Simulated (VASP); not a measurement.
# YSbO4 (P1) in VASP: a series of runs

Runs on YSbO4. Level: PBE. Tasks: single point.

Everything below comes from runs of VASP 6.6.1. Logs are shortened: lines on timing, memory, paths and dates and some standing lists are left out, and cuts for length are marked.

## Step 1: The cell of the first run

The typed cell holds 12 atoms: a = 6.026 Å, b = 5.872 Å, c = 6.052 Å, α = 105.09°, β = 105.46°, γ = 115.17°.

## Step 2: Single point, PBE

INCAR reads:

```
ALGO = Fast ; EDIFF = 1E-6
ENCUT = 520 ; GGA = PE
ISIF = 2 ; ISMEAR = 0
LASPH = T ; LCHARG = T
LELF = T ; LREAL = F
LVHAR = T ; LWAVE = F
NBANDS = 52 ; NELM = 100
PREC = Accurate ; SIGMA = 0.1
```

KPOINTS reads:

```
k-points
0
Gamma
  3 3 3
```

POSCAR reads:

```
YSbO4
1.0
   -3.5215970000      3.6451350000      3.2600990000
    3.5513230000     -3.4867380000      3.1170890000
    3.6994570000      3.6645970000     -3.0840500000
Y Sb O
2 2 8
Direct
    0.9936001221      0.0082312194      0.0186450310
    0.7287655721      0.2396769699      0.4811936770
    0.4862105180      0.5118277464      0.0089953346
    0.2335626711      0.7283804022      0.5142102009
    0.4881690929      0.2865549180      0.1954121218
    0.0417672075      0.3476465003      0.3199686495
    0.1191549589      0.3281929154      0.8108978418
    0.0574716042      0.7397227310      0.7177246501
    0.2523429600      0.9255702110      0.3166598321
    0.6827188328      0.5121421523      0.8125415131
    0.6199729244      0.9250121666      0.6644504337
    0.7042663734      0.9037604101      0.1772363395
```

Potentials or basis: VASP PAW PBE potentials, release 64 (Y_sv, Sb, O).

Started as:

```console
$ cat potpaw_PBE.64/Y_sv/POTCAR potpaw_PBE.64/Sb/POTCAR potpaw_PBE.64/O/POTCAR > POTCAR
$ mpirun -np 1 vasp_std > vasp.out
```

OUTCAR:

```text
EDIFF = 1E-6
   ENCUT = 520
   GGA = PE
   ISIF = 2
   ISMEAR = 0
   LASPH = T
   LREAL = F
   NELM = 100
   PREC = Accurate

 ion  position               nearest neighbor table
   1  0.994  0.008  0.019-  12 2.15   6 2.17   8 2.31   9 2.35  10 2.40  11 2.42   5 2.44   7 2.49
                             3 3.18   3 3.21   2 3.80   4 3.85   2 3.95   4 3.98   4 4.01   2 4.04
   2  0.729  0.240  0.481-   5 2.10  12 2.24   6 2.28  11 2.34   9 2.38  10 2.38   7 2.39   8 2.44
                             4 3.08   4 3.31   1 3.80   3 3.83   3 3.87   1 3.95   1 4.04   1 4.12
   3  0.486  0.512  0.009-   7 1.84  12 1.89  10 1.89   5 1.95   1 3.18   1 3.21   4 3.76   2 3.83
                             2 3.87
   4  0.234  0.728  0.514-   8 1.83   6 1.85   9 1.86  11 1.90   2 3.08   2 3.31   3 3.76   1 3.85
                             1 3.98   1 4.01   1 4.07
   5  0.488  0.287  0.195-   3 1.95   2 2.10   1 2.44
   6  0.042  0.348  0.320-   4 1.85   1 2.17   2 2.28
   7  0.119  0.328  0.811-   3 1.84   2 2.39   1 2.49
   8  0.057  0.740  0.718-   4 1.83   1 2.31   2 2.44
   9  0.252  0.926  0.317-   4 1.86   1 2.35   2 2.38
  10  0.683  0.512  0.813-   3 1.89   2 2.38   1 2.40
  11  0.620  0.925  0.664-   4 1.90   2 2.34   1 2.42
  12  0.704  0.904  0.177-   3 1.89   1 2.15   2 2.24

  LATTYP: Found a triclinic cell.
 ALAT       =     5.8724339728
 B/A-ratio  =     1.2350988302
 C/A-ratio  =     1.0862998414
 COS(alpha) =     0.0098209913
 COS(beta)  =     0.5187059477
 COS(gamma) =     0.5924145565

  Lattice vectors:

 A1 = (   3.5513230000,  -3.4867380000,   3.1170890000)
 A2 = (   7.2507800000,   0.1778590000,   0.0330390000)
 A3 = (   0.0297260000,   0.1583970000,   6.3771880000)

Analysis of symmetry for initial positions (statically):
=====================================================================
 Subroutine PRICEL returns:
 Original cell was already a primitive cell.

 Routine SETGRP: Setting up the symmetry group for a
 triclinic supercell.

 Subroutine GETGRP returns: Found  1 space group operations
 (whereof  1 operations were pure point group operations)
 out of a pool of  2 trial point group operations.

The static configuration has the point symmetry C_1 .

Analysis of symmetry for dynamics (positions and initial velocities):
=====================================================================
 Subroutine PRICEL returns:
 Original cell was already a primitive cell.

 Routine SETGRP: Setting up the symmetry group for a
 triclinic supercell.

 Subroutine GETGRP returns: Found  1 space group operations
 (whereof  1 operations were pure point group operations)
 out of a pool of  2 trial point group operations.

The dynamic configuration has the point symmetry C_1 .

 Subroutine INISYM returns: Found  1 space group operations
 (whereof  1 operations are pure point group operations),
 and found     1 'primitive' translations

----------------------------------------------------------------------------------------

                                     Primitive cell

  volume of cell :     168.7949

  direct lattice vectors                    reciprocal lattice vectors
    -3.521597000  3.645135000  3.260099000    -0.003966949  0.133203066  0.153518911
     3.551323000 -3.486738000  3.117089000     0.137378152 -0.007108124  0.156345117
     3.699457000  3.664597000 -3.084050000     0.134656468  0.133622518 -0.003946599

  length of vectors
     6.026350478  5.872433973  6.051992868     0.203290062  0.208247635  0.189744347

  position of ions in fractional coordinates (direct lattice)
     0.993600122  0.008231219  0.018645031
     0.728765572  0.239676970  0.481193677
     0.486210518  0.511827746  0.008995335
     0.233562671  0.728380402  0.514210201
     0.488169093  0.286554918  0.195412122
     0.041767208  0.347646500  0.319968649
     0.119154959  0.328192915  0.810897842
     0.057471604  0.739722731  0.717724650
     0.252342960  0.925570211  0.316659832
     0.682718833  0.512142152  0.812541513
     0.619972924  0.925012167  0.664450434
     0.704266373  0.903760410  0.177236339

  ion indices of the primitive-cell ions
   primitive index   ion index
                 1           1
                 2           2
[... 24 lines left out ...]
     0.044885489  0.044540839 -0.001315533     0.000000000  0.000000000  0.333333333

  Length of vectors
     0.067763354  0.069415878  0.063248116

  Shift w.r.t. Gamma in fractional coordinates (k-lattice)
     0.000000000  0.000000000  0.000000000

 Subroutine IBZKPT returns following result:
 ===========================================

 Found     14 irreducible k-points:

 Following reciprocal coordinates:
            Coordinates               Weight
  0.000000  0.000000  0.000000      1.000000
  0.333333  0.000000 -0.000000      2.000000
  0.000000  0.333333 -0.000000      2.000000
  0.333333  0.333333 -0.000000      2.000000
 -0.333333  0.333333  0.000000      2.000000
  0.000000 -0.000000  0.333333      2.000000
  0.333333 -0.000000  0.333333      2.000000
 -0.333333 -0.000000  0.333333      2.000000
  0.000000  0.333333  0.333333      2.000000
  0.333333  0.333333  0.333333      2.000000
 -0.333333  0.333333  0.333333      2.000000
  0.000000 -0.333333  0.333333      2.000000
  0.333333 -0.333333  0.333333      2.000000
 -0.333333 -0.333333  0.333333      2.000000
   k-points           NKPTS =     14   k-points in BZ     NKDIM =     14   number of bands    NBANDS=     52
   number of dos      NEDOS =    301   number of ions     NIONS =     12
   total plane-waves  NPLWV = 110592
   dimension x,y,z NGX =    48 NGY =   48 NGZ =   48
   dimension x,y,z NGXF=    96 NGYF=   96 NGZF=   96
   ions per type =               2   2   8
   NGX,Y,Z   is equivalent  to a cutoff of  13.24, 13.59, 13.19 a.u.
   NGXF,Y,Z  is equivalent  to a cutoff of  26.48, 27.18, 26.37 a.u.
 SYSTEM =  unknown system
   PREC   = accura    normal or accurate (medium, high low for compatibility)
   ISTART =      0    job   : 0-new  1-cont  2-samecut
   ICHARG =      2    charge: 1-file 2-atom 10-const
   ISPIN  =      1    spin polarized calculation?
   LNONCOLLINEAR =      F non collinear calculations
   LSORBIT =      F    spin-orbit coupling
   LASPH  =      T    aspherical Exc in radial PAW
   ENCUT  =  520.0 eV  38.22 Ry    6.18 a.u.  11.21 10.92 11.25*2*pi/ulx,y,z
   NELM   =    100;   NELMIN=  2; NELMDL= -5     # of ELM steps
   EDIFF  = 0.1E-05   stopping-criterion for ELM
   LREAL  =      F    real-space projection
   EDIFFG = 0.1E-04   stopping-criterion for IOM
   NSW    =      0    number of steps for IOM
   IBRION =     -1    ionic relax: 0-MD 1-quasi-New 2-CG
   NFREE  =      0    steps in history (QN), initial steepest desc. (CG)
   ISIF   =      2    stress and relaxation
   ISYM   =      2    0-nonsym 1-usesym 2-fastsym
   POTIM  = 0.5000    time-step for ionic-motion
   TEBEG  =    0.0;   TEEND  =   0.0 temperature during run
   PSTRESS=    0.0 pullay stress
   NELECT =      80.0000    total number of electrons
   NUPDOWN=      -1.0000    fix difference up-down
   EMIN   =  10.00;   EMAX   =-10.00  energy-range for DOS
   EFERMI =   0.00;   METHOD = LEGACY
   ISMEAR =     0;   SIGMA  =   0.10  broadening in eV -4-tet -1-fermi 0-gaus
   EFERMI_NEDOS =   21; number of points for ismear=-14 and -15
   IALGO  =     68    algorithm
   IMIX   =      4    mixing-type and parameters
     AMIX     =   0.40;   BMIX     =  1.00
     AMIX_MAG =   1.60;   BMIX_MAG =  1.00
  volume/ion in A,a.u.               =      14.07        94.92
  Fermi-wavevector in a.u.,A,eV,Ry     =   1.276395  2.412037 22.166395  1.629184
  Thomas-Fermi vector in A             =   2.409053
   LORBIT       =      0    0 simple, 1 ext, 2 COOP (PROOUT), +10 PAW based schemes
   GGA     = PE    functional components
   LHFCALC =     F    Hartree Fock is set to
   AEXX    =    0.0000 exact exchange contribution
   IVDW    =     0    specifies the selected vdW correction
   LEPSILON=     F    determine dielectric tensor
   LRPA    =     F    only Hartree local field effects (RPA)
 non-spin polarized calculation
 RMM-DIIS sequential band-by-band and
 Gauss-broadening in eV      SIGMA  =   0.10
  energy-cutoff  :      520.00
  volume of cell :      168.79
 maximum number of plane-waves:      4557
 NGX is ok and might be reduce to    48
   NGX = 23   NGY = 21   NGZ = 23

 number of electron      80.0000006 magnetization

 Free energy of the ion-electron system (eV)
  ---------------------------------------------------
  ext. energy  EPLUGINS =         0.00000000
  ---------------------------------------------------
  free energy    TOTEN  =       -86.04819664 eV

  energy without entropy =      -86.04819664  energy(sigma->0) =      -86.04819664

 E-fermi :   3.2834     XC(G=0): -10.1364

 val. band max:        2.7051073145   @ k =  -0.3333  -0.0000   0.3333
 cond. band min:       4.9110236514   @ k =   0.0000   0.0000   0.0000
 fundamental gap:      2.2059163370
 Fermi energy:         3.2833851651

 k-point     1 :       0.0000    0.0000    0.0000
  band No.  band energies     occupation
      1     -36.7880      2.00000
      2     -36.6258      2.00000
      3     -17.7607      2.00000
      4     -17.4438      2.00000
      5     -17.3362      2.00000
      6     -17.1233      2.00000
[... 759 lines left out ...]
     51      10.8430      0.00000
     52      10.9984      0.00000

------------------------ aborting loop because EDIFF is reached ----------------------------------------

  FORCE on cell =-STRESS in cart. coord.  units (eV):
  Direction    XX          YY          ZZ          XY          YZ          ZX
  --------------------------------------------------------------------------------------
  -------------------------------------------------------------------------------------
  Total       11.6819875      7.3216851     23.9069637     -0.5644379      0.0808006     -0.6686853
  in kB      110.8837927     69.4964118    226.9215576     -5.3575655      0.7669483     -6.3470670
  external PRESSURE =     135.7672540 kB  Pullay stress =       0.0000000 kB

 VOLUME and BASIS-vectors are now :
 -----------------------------------------------------------------------------
  energy-cutoff  :      520.00
  volume of cell :      168.79
      direct lattice vectors                 reciprocal lattice vectors
    -3.521597000  3.645135000  3.260099000    -0.003966949  0.133203066  0.153518911
     3.551323000 -3.486738000  3.117089000     0.137378152 -0.007108124  0.156345117
     3.699457000  3.664597000 -3.084050000     0.134656468  0.133622518 -0.003946599

 POSITION                                       TOTAL-FORCE (eV/Angst)
 -----------------------------------------------------------------------------------
     -3.40085      3.66143      3.20739        -2.086360     -0.234640      0.588784
      0.06491      3.58414      1.63892         1.380496      1.678614     -1.464351
      0.13871      0.02066      3.15277        -1.132523      1.582934      0.242736
      3.66650      0.19607      1.44601         0.109451      0.913260      3.019807
      0.02143      1.49641      1.88204         0.460119     -2.648370      1.366502
      2.27123      0.11265      0.23301        -0.076961     -0.094205      0.447639
      3.74579      2.26163     -1.08939         0.068079     -0.422462     -1.379302
      5.07979      0.26044      0.27965         0.727832     -0.342461     -0.471663
      3.56982     -1.14697      2.73115        -0.028298     -1.387418      0.117295
      2.42048      3.68053      1.31620        -0.041376      0.144851     -0.481233
      3.55983      1.46955      2.85532         0.058282      0.725236     -0.152934
      1.38508      0.06547      4.56647         0.561260      0.084660     -1.833282
 -----------------------------------------------------------------------------------
    total drift:                                0.000115      0.000431     -0.001067

  FREE ENERGIE OF THE ION-ELECTRON SYSTEM (eV)
  ---------------------------------------------------
  free  energy   TOTEN  =       -86.0481966445 eV

  energy  without entropy=      -86.0481966445  energy(sigma->0) =      -86.04819664
```

It took 3.7 min on 1 thread of AMD EPYC 9R14 (Zen 4), shared host; peak memory 0.36 GiB.

What came out:

```yaml
Free_energy: -86.0482 eV
Pressure: 13.6 GPa
Largest_force: 3.157 eV/Å
Band_gap_on_the_k_mesh: 2.21 eV
```

Forces in eV/Å, atoms in the order of the input:
```
Y   -2.086 -0.235  0.589
Y    1.380  1.679 -1.464
Sb  -1.133  1.583  0.243
Sb   0.109  0.913  3.020
O    0.460 -2.648  1.367
O   -0.077 -0.094  0.448
O    0.068 -0.422 -1.379
O    0.728 -0.342 -0.472
O   -0.028 -1.387  0.117
O   -0.041  0.145 -0.481
O    0.058  0.725 -0.153
O    0.561  0.085 -1.833
```

Levels at points of the mesh, in eV from the valence-band top:
```
           k point  band 37  band 38  band 39  band 40  band 41  band 42  band 43  band 44
(0.00, 0.00, 0.00)    -0.44    -0.27    -0.24     0.00     2.21     4.35     5.67     5.92
```

Caveat: the k points lie up to 0.43 Å⁻¹ apart; spin-orbit coupling is left out, which moves the levels of the heavy elements; forces of over 1 eV/Å act on the atoms, so gaps and moduli don't describe the material at rest.

## Step 3: Single point, PBE

This run uses another cell than the first one, of 16.77 Å³/atom.

INCAR reads:

```
SYSTEM = YSbO4
PREC = Accurate ; ENCUT = 520
EDIFF = 1E-7 ; ISMEAR = 0
SIGMA = 0.1 ; LREAL = .False.
LASPH = .True. ; NELM = 100
ALGO = Fast ; ISIF = 2
LWAVE = .False. ; LCHARG = .True.
GGA = PE ; LELF = .True.
LVHAR = .True. ; NBANDS = 52
```

KPOINTS reads:

```
Automatic mesh
0
Gamma
  3 3 3
  0 0 0
```

POSCAR reads:

```
YSbO4
1.0
   -3.7339600000      3.8649480000      3.4566930000
    3.7654790000     -3.6970000000      3.3050590000
    3.9225460000      3.8855840000     -3.2700280000
Y Sb O
2 2 8
Direct
    0.9963929984      0.0065938186      0.0153804990
    0.7295879905      0.2402616931      0.4851517390
    0.4872416163      0.5120310042      0.0109734116
    0.2390337765      0.7344568924      0.5127303939
    0.4891982010      0.3000033109      0.1876985884
    0.0161484835      0.2947245188      0.2840297616
    0.0977165730      0.3246644427      0.8046280742
    0.0353672072      0.7470570704      0.7456970618
    0.2399579408      0.9188908542      0.3096048173
    0.6858319988      0.5155017157      0.8156359072
    0.6354068545      0.9286151040      0.6791168555
    0.7009092276      0.9037920331      0.1810418791
```

Potentials or basis: VASP PAW PBE potentials, release 64 (Y_sv, Sb, O).

Started as:

```console
$ cat potpaw_PBE.64/Y_sv/POTCAR potpaw_PBE.64/Sb/POTCAR potpaw_PBE.64/O/POTCAR > POTCAR
$ mpirun -np 1 vasp_std > vasp.out
```

It took 4.2 min on 1 thread of AMD EPYC 9R14 (Zen 4), shared host; peak memory 0.37 GiB.

It converged, with:

| Item | Value |
| --- | --- |
| Free energy | -83.8050 eV |
| Pressure | -10.5 GPa |
| Largest force | 5.941 eV/Å |
| Band gap on the k mesh | 0.44 eV (least direct gap 0.52 eV) |

Forces on the atoms (eV/Å):
```
Y   -1.530 -0.412 -0.374
Y    0.469  0.670 -0.584
Sb  -1.139 -1.427  0.532
Sb   0.167  1.021  0.081
O    0.375 -0.916  0.449
O    5.336  0.194  2.604
O   -0.039  2.423  1.020
O   -4.404 -0.487  2.123
O    0.178  1.105 -0.515
O    1.240  0.003 -1.603
O    0.205 -2.226 -1.411
O   -0.859  0.051 -2.322
```

Stress tensor (GPa, compression positive):
```
 -9.72  -1.44   0.77
 -1.44 -13.00  -2.98
  0.77  -2.98  -8.89
```

Levels at points of the mesh, in eV from the valence-band top:
| k point | band 38 | band 39 | band 40 | band 41 | band 42 | band 43 |
| --- | --- | --- | --- | --- | --- | --- |
| (0.00, 0.00, 0.00) | -0.28 | -0.12 | -0.08 | 0.44 | 2.33 | 4.16 |

Caveat: the cell stands under tension; semilocal functionals underestimate gaps, and a narrow one can read as zero; spin-orbit coupling is left out, which moves the levels of the heavy elements; forces of over 1 eV/Å act on the atoms, so gaps and moduli don't describe the material at rest. A k mesh can miss the band edges.

## Step 4: Single point, PBE

This run uses another cell than the first one, of 18.62 Å³/atom.

INCAR reads:

```
SYSTEM = YSbO4
PREC     = Accurate       ! precision mode
ENCUT    = 520            ! plane-wave cutoff, eV
EDIFF    = 1E-6           ! SCF threshold, eV
ISMEAR   = 0              ! smearing method
SIGMA    = 0.1            ! smearing width, eV
LREAL    = .False.        ! projectors in reciprocal space
LASPH    = .True.         ! aspherical terms in the spheres
NELM     = 100            ! most SCF steps
ALGO     = Fast           ! electronic algorithm
ISIF     = 2              ! what is computed and relaxed
LWAVE    = .False.        ! write WAVECAR
LCHARG   = .False.        ! write CHGCAR
GGA      = PE             ! functional
NBANDS   = 52             ! bands
```

KPOINTS reads:

```
regular mesh
0
Gamma
  3 3 3
  0 0 0
```

POSCAR reads:

```
YSbO4
1.0
   -3.8664260000      4.0020600000      3.5793220000
    3.8990630000     -3.8281540000      3.4223090000
    4.0617010000      4.0234280000     -3.3860350000
Y Sb O
2 2 8
Direct
    0.9972800062      0.0039740181      0.0114876497
    0.7298762466      0.2408063314      0.4889674152
    0.4880356950      0.5123096640      0.0119428398
    0.2436480722      0.7394086838      0.5112767288
    0.4893342674      0.3139104884      0.1805024456
    0.0036659592      0.2757477345      0.2691444719
    0.0894838369      0.3245135971      0.8052238888
    0.0219994071      0.7442858074      0.7524647498
    0.2325629695      0.9110676600      0.3075003080
    0.6839381566      0.5161453962      0.8217106218
    0.6350977916      0.9268867765      0.6859620337
    0.6897256148      0.8945605756      0.1802225246
```

Started as:

```console
$ cat potpaw_PBE.64/Y_sv/POTCAR potpaw_PBE.64/Sb/POTCAR potpaw_PBE.64/O/POTCAR > POTCAR
$ mpirun -np 1 vasp_std > vasp.out
```

It took 4.4 min on 1 thread of AMD EPYC 9R14 (Zen 4), shared host; peak memory 0.39 GiB.

It converged, with:

| Item | Value |
| --- | --- |
| Free energy | -81.2342 eV |
| Pressure | -14.0 GPa |
| Largest force | 4.843 eV/Å |
| Band gap on the k mesh | zero (bands 40 and 41 overlap by 0.01 eV) |

Forces in eV/Å, atoms in the order of the input:
```
Y   -0.789 -0.479 -0.645
Y    0.042  0.727 -0.157
Sb  -0.793 -2.184  1.171
Sb  -0.052  0.944  0.460
O    0.238  0.144 -0.487
O    4.547  0.221  1.654
O   -0.213  2.248  1.037
O   -3.795 -0.422  1.487
O    0.275  1.420 -0.268
O    1.110 -0.072 -1.442
O    0.183 -2.639 -1.117
O   -0.753  0.092 -1.693
```

Stress tensor (GPa, compression positive):
```
-12.50  -1.40   0.59
 -1.40 -16.19  -3.56
  0.59  -3.56 -13.44
```

Levels at points of the mesh, in eV from the Fermi level:
```tsv
k point	band 38	band 39	band 40	band 41	band 42	band 43
(0.00, 0.00, 0.00)	-0.31	-0.24	-0.15	-0.06	1.87	3.36
```

Caveat: the k points lie up to 0.39 Å⁻¹ apart; semilocal functionals underestimate gaps, and a narrow one can read as zero; spin-orbit coupling is left out, which moves the levels of the heavy elements; forces of over 1 eV/Å act on the atoms, so gaps and moduli don't describe the material at rest.

## Step 5: Summary

```tsv
cell	further INCAR settings	gap on the mesh (eV)	pressure (GPa)	largest force (eV/Å)
a = 6.026, b = 5.872, c = 6.052 Å, angles 105.1, 105.5, 115.2°, 12 atoms, atomic positions A	ALGO = Fast; EDIFF = 1e-06; NBANDS = 52	2.21	13.6	3.16
a = 6.390, b = 6.227, c = 6.417 Å, angles 105.1, 105.5, 115.2°, 12 atoms, atomic positions B	ALGO = Fast; EDIFF = 1e-07; NBANDS = 52	0.44	-10.5	5.94
a = 6.616, b = 6.447, c = 6.645 Å, angles 105.1, 105.5, 115.2°, 12 atoms, atomic positions C	ALGO = Fast; EDIFF = 1e-06; NBANDS = 52	none	-14.0	4.84
```

Alike in all rows: task single point; level PBE; potentials or basis VASP PAW PBE potentials, release 64 (Y_sv, Sb, O); no spin polarisation; k mesh 3 × 3 × 3; cutoff (eV) 520; smearing gaussian 0.1 eV.

Caveats: some runs use coarse meshes; spin-orbit coupling is left out, which moves the levels of the heavy elements; forces of over 1 eV/Å act on the atoms, so gaps and moduli don't describe the material at rest; semilocal functionals underestimate gaps, and a narrow one can read as zero (at least some runs); the cell stands under tension (at least some runs).

Absolute energies hang on the potentials; compare differences alone.

The gap in the log of VASP goes by the Fermi energy; the results here count the filled bands.